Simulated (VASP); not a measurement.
A cell of CaB₂ (relaxed from the fluorite structure, space group Fm-3m) near equilibrium:

```xyz
3
Lattice="0.0000 2.9095 2.9095 2.9095 0.0000 2.9095 2.9095 2.9095 0.0000" Properties=species:S:1:pos:R:3 pbc="T T T"
Ca     0.0000     0.0000     0.0000
B      1.4547     1.4547     1.4547
B      4.3642     4.3642     4.3642
```

The numbers are results of PBEsol GGA, VASP's PBE PAW potentials (set 64) (plane waves; VASP), not measurements.

```tsv
run	ΔE (meV/atom)	σxx	σyy	σzz	largest shear component, with its sign (GPa)	largest force (eV/Å)
as it is	0.0	0.08	0.08	0.08	0.00	0.000
after one change	1.7	-1.22	-1.77	-1.22	0.00	0.000
```
Stress is in GPa, positive when the cell is compressed.

Problem. What was changed between the two runs?
(A) biaxial strain of +1.5 % in the xz plane
(B) atom 3 (B) moved by -0.200 Å along z
(C) atom 1 (Ca) moved by 0.075 Å along y
(D) atom 2 (B) moved by 0.100 Å along y

Solution. A, biaxial strain of +1.5 % in the xz plane

The structure was generated: CaB2 was put into the fluorite type (Fm-3m), which need not be its known phase. Here the stress changes more along y, which was not stretched, than along x and z. That means C₁₂ > C₁₁, so in these runs the cubic cell is held by symmetry and unstable against a tetragonal distortion. In a stable cubic crystal the stretched axes would show the larger change.
